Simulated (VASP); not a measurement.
A cell of NaBr (rock salt) near equilibrium:

```
CELL_PARAMETERS angstrom
      0.00000     2.96009     2.96009
      2.96009     0.00000     2.96009
      2.96009     2.96009     0.00000
ATOMIC_POSITIONS crystal
  Na 0.00000 0.00000 0.00000
  Br 0.50000 0.50000 0.50000
```

All values below come from PBEsol GGA, VASP's PBE PAW potentials (set 64) (plane waves; VASP).

| run | ΔE (meV/atom) | σxx | σyy | σzz | largest shear component, with its sign (GPa) | largest force (eV/Å) | gap (eV) |
|---|---|---|---|---|---|---|---|
| as it is | 0.0 | 0.08 | 0.08 | 0.08 | 0.00 | 0.000 | 4.07 |
| after one change | 0.1 | -0.24 | -0.24 | -0.24 | 0.00 | 0.000 | 4.03 |
Stress is in GPa, positive when the cell is compressed; gaps are those on the k-mesh, and 0.00 means metallic.

### Question
What was changed between the two runs?
A. atom 1 (Na) moved by 0.100 Å along x
B. biaxial strain of -2.0 % in the xy plane
C. isotropic strain of +0.5 %
D. uniaxial strain of -4.0 % along z

### Answer
C, isotropic strain of +0.5 %

The compound is NaBr in the rock salt structure.
